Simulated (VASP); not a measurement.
A convergence study with VASP on InSb (zinc blende): one setting is varied, all else stays as given below, so the limit is that of these other settings. Each run relaxes cell and ions from the cell shown.

```xyz
2
Lattice="0.0000 3.2400 3.2400 3.2400 0.0000 3.2400 3.2400 3.2400 0.0000" Properties=species:S:1:pos:R:3 pbc="T T T"
In     0.0000     0.0000     0.0000
Sb     1.6200     1.6200     1.6200
```

The numbers are results of PBE GGA, VASP's PBE PAW potentials (set 64) (plane waves; VASP), not measurements. The tightest run used: 550 eV cut-off, 11×11×11 Γ-centred mesh, Gaussian smearing of 0.050 eV, potentials In_d Sb.

Question: The settings run are 2×2×2 mesh; 3×3×3 mesh; 4×4×4 mesh; 5×5×5 mesh; 7×7×7 mesh; 8×8×8 mesh; 9×9×9 mesh; 10×10×10 mesh; 11×11×11 mesh. From which on does the relaxed volume stay within 0.02 Å³/atom of the tightest run?

Answer: From 8×8×8 mesh on: it is off by 0.009 there and by no more than 0.02 in any finer run, while 7×7×7 mesh is off by 0.022.
```tsv
setting	relaxed volume (Å³/atom)	E (eV/atom)	irreducible k-points	difference judged (Å³/atom)
2×2×2 mesh	42.935	-2.6883	3	6.454
3×3×3 mesh	37.902	-3.2654	4	1.421
4×4×4 mesh	36.909	-3.4085	8	0.428
5×5×5 mesh	36.630	-3.4510	10	0.149
7×7×7 mesh	36.503	-3.4714	20	0.022
8×8×8 mesh	36.490	-3.4739	29	0.009
9×9×9 mesh	36.484	-3.4751	35	0.004
10×10×10 mesh	36.482	-3.4756	47	0.001
11×11×11 mesh	36.481	-3.4759	56	0.000
```

The compound is InSb in the zinc blende structure.
